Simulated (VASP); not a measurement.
Computed with HSE06 screened hybrid, VASP's PBE PAW potentials (set 64) (plane waves; VASP).

The input files of a VASP run:

**POSCAR**
```
Hf32O63
1
   10.2706259136     0.0000000000    -0.0142666466
    0.0000000000    10.3806340934     0.0000000000
   -1.7810476476     0.0000000000    10.4743597843
Hf O
32 63
Direct
  0.1388109527   0.2275174375   0.3536871432
  0.3616247919   0.2684205868   0.1431818397
  0.3694482007   0.4674536705   0.3892166422
  0.1365543208   0.0215276557   0.1045282737
  0.1368155277   0.2290408955   0.8552083388
  0.3620164642   0.2710923363   0.6475198698
  0.3616591395   0.4790590763   0.8956074655
  0.1340507940   0.0246237417   0.6069892539
  0.1275929955   0.7353736938   0.3394858833
  0.3632757817   0.7722456815   0.1469500417
  0.3645270978   0.9761894010   0.3980266314
  0.1387205395   0.5196283168   0.1026999319
  0.1361610295   0.7298771326   0.8532128152
  0.3713351994   0.7812904505   0.6614276063
  0.3594818731   0.9825747259   0.9001049705
  0.1249060647   0.5119486831   0.6114904074
  0.6420271583   0.2258111707   0.3528807651
  0.8623933597   0.2722262061   0.1459009062
  0.8608402127   0.4787841509   0.3942697783
  0.6376126607   0.0223860537   0.1031413287
  0.6371790806   0.2296547271   0.8543972825
  0.8564332638   0.2690766241   0.6479326465
  0.8621235784   0.4783224272   0.8956405883
  0.6390682894   0.0226322000   0.6045693603
  0.6390180064   0.7291897402   0.3531682971
  0.8561387036   0.7723748799   0.1422092513
  0.8597494151   0.9790161613   0.3962925655
  0.6369435846   0.5208149930   0.1018274528
  0.6414557432   0.7280218695   0.8549106445
  0.8605486697   0.7719619657   0.6466351408
  0.8614279668   0.9796041715   0.8973238674
  0.6380697823   0.5221184151   0.6027886476
  0.2276386107   0.3778517427   0.4910243076
  0.2742854968   0.1281865135   0.0108963882
  0.2770732662   0.1202362667   0.2619032708
  0.2268199237   0.3755772261   0.2377538064
  0.0346808532   0.1664704232   0.1750866679
  0.4697855757   0.3319035549   0.3230014922
  0.4656330060   0.4143754515   0.0746130439
  0.0360374708   0.0804124997   0.4226223618
  0.2243337907   0.3709247968   0.9893739264
  0.2732470445   0.1259116538   0.5117712613
  0.2745770175   0.1237353640   0.7617019112
  0.2222927855   0.3766641924   0.7418660329
  0.0320171571   0.1657319664   0.6729419206
  0.4656159796   0.3368487580   0.8252243822
  0.4643502755   0.4179412441   0.5745493627
  0.0333902770   0.0845791692   0.9238437325
  0.2379902471   0.8370908104   0.4921010400
  0.2764135846   0.6287277340   0.0096686149
  0.2750041980   0.6202557227   0.2707823299
  0.2238191509   0.8797404083   0.2401461337
  0.0303201742   0.6655650299   0.1661092901
  0.4672636117   0.8351742634   0.3266163980
  0.4652362021   0.9160075395   0.0778711523
  0.0583282649   0.5848176130   0.4322524153
  0.2233804537   0.8710402823   0.9914391330
  0.2759866928   0.6213712415   0.7460654914
  0.2244820097   0.8825478902   0.7431050357
  0.0301852897   0.6631074612   0.6764169377
  0.4702695165   0.8406344816   0.8313422241
  0.4658461446   0.9227302845   0.5808541151
  0.0360960174   0.5820177145   0.9214269416
  0.7243701859   0.3722560031   0.4870338814
  0.7755697967   0.1294316178   0.0103563896
  0.7778412244   0.1214598786   0.2604155769
  0.7262785343   0.3797543902   0.2401705965
  0.5356623930   0.1655504549   0.1731294419
  0.9683371494   0.3370682450   0.3287441089
  0.9671120591   0.4151163639   0.0761267497
  0.5348195150   0.0835215659   0.4219499131
  0.7246576429   0.3720533793   0.9894062818
  0.7766409341   0.1284186574   0.5100201820
  0.7749812848   0.1219869528   0.7605594994
  0.7226654396   0.3795068257   0.7385033725
  0.5349498563   0.1688232967   0.6719648523
  0.9644102094   0.3340995311   0.8255905335
  0.9591539605   0.4157080972   0.5785269345
  0.5320850210   0.0874574262   0.9241854984
  0.7237461544   0.8714998810   0.4903404215
  0.7744116069   0.6286049292   0.0084912683
  0.7784535629   0.6213322548   0.2602378240
  0.7215122109   0.8791058219   0.2391516669
  0.5342167145   0.6641092153   0.1740504632
  0.9600810424   0.8346292646   0.3232744252
  0.9642101461   0.9165722964   0.0779410137
  0.5308042161   0.5871957499   0.4242867843
  0.7231869849   0.8713426530   0.9893687013
  0.7767845787   0.6282941385   0.5087919725
  0.7741521466   0.6213601410   0.7593388598
  0.7242589066   0.8792370800   0.7401133476
  0.5317893775   0.6661483296   0.6726823612
  0.9656766366   0.8345367682   0.8279939908
  0.9670610621   0.9131978727   0.5756650890
  0.5320841096   0.5870063764   0.9225552397
```

File KPOINTS:
```
K-points
0
G
 1 1 1
0 0 0
```

INCAR:
```
! general
SYSTEM    =  Hf32O63
PREC      =  Normal
ENCUT     =  400
LREAL     =  Auto
LASPH     =  T
ISYM      =  0
NELECT    =  504.0

! electronic loop
EDIFF     =  1E-5
NELM      =  50
NELMIN    =  4
ALGO      =  Normal
LMAXMIX   =  6

! smearing
ISMEAR    =  0
SIGMA     =  0.05

! functional
GGA       =  PE
LHFCALC   =  T
AEXX      =  0.25
HFSCREEN  =  0.2
PRECFOCK  =  Fast

! ions
ISIF      =  0

! output
LWAVE     =  F
LCHARG    =  F
```

POTCAR, in this order: Hf O (PBE.64 set). Program: vasp_gam. Read from the step before: WAVECAR.

Question: What will the output report for the largest plane-wave count and the FFT grid (NGX, NGY, NGZ)?

Answer: 
The largest plane-wave count is 10145 and the FFT grid (NGX, NGY, NGZ) is 50 × 54 × 54.

The cell is a 2 × 2 × 2 supercell of monoclinic HfO2 (P2_1/c) with one oxygen vacancy, charge +2. The cell's shape comes from a PBE relaxation. The run is not spin-polarised, so no state with unpaired spins was tried.
